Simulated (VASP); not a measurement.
VASP runs on Pt3Ti (L1_2) share one base input (PBE GGA, plane waves, VASP's PBE PAW potentials (set 64)) and change the settings named in each case.

POSCAR:
```
Pt3Ti
1.0
  3.9984000000   0.0000000000   0.0000000000
  0.0000000000   3.9984000000   0.0000000000
  0.0000000000   0.0000000000   3.9984000000
Ti Pt
1 3
Cart
  0.0000000000   0.0000000000   0.0000000000
  0.0000000000   1.9992000000   1.9992000000
  1.9992000000   0.0000000000   1.9992000000
  1.9992000000   1.9992000000   0.0000000000
```

### KPOINTS
```
Automatic mesh
0
Gamma
  7 7 7
0 0 0
```

INCAR:
```
ALGO = Normal
EDIFF = 1E-6
ENCUT = 400
GGA = PE
ISIF = 2
ISMEAR = 1
LASPH = .TRUE.
LCHARG = .FALSE.
LMAXMIX = 6
LREAL = .FALSE.
LWAVE = .FALSE.
NELM = 100
PREC = Accurate
SIGMA = 0.1
SYSTEM = Pt3Ti
```

POTCAR, in this order: Ti_sv Pt (PBE.64 set). Program: vasp_std.

```
change       E(σ→0) (eV/atom)  pressure (GPa)  −TS (eV)  plane waves
-----------  ----------------  --------------  --------  -----------
base run              -7.3691           -8.54    0.0013         1189
ENCUT = 150           -6.8490         -227.21   -0.0008          283
ENCUT = 500           -7.3703           -8.43    0.0013         1647
ENCUT = 600           -7.3704           -8.37    0.0013         2164
ENCUT = 650           -7.3704           -8.35    0.0013         2469
ENCUT = 700           -7.3705           -8.36    0.0013         2721
```

Unless said otherwise, spin-orbit coupling is left out, though it shifts the bands of the heavy elements here.

Left out are runs that ran out of time, are held back, or changed the cell or the kind of run, fixed moments of cells without a moment, rows past the twelfth, gaps on odd meshes, pressures of charged cells and columns that move by less than the noise.

The compound is Pt3Ti in the L1_2 structure. The cell was not relaxed at this level.
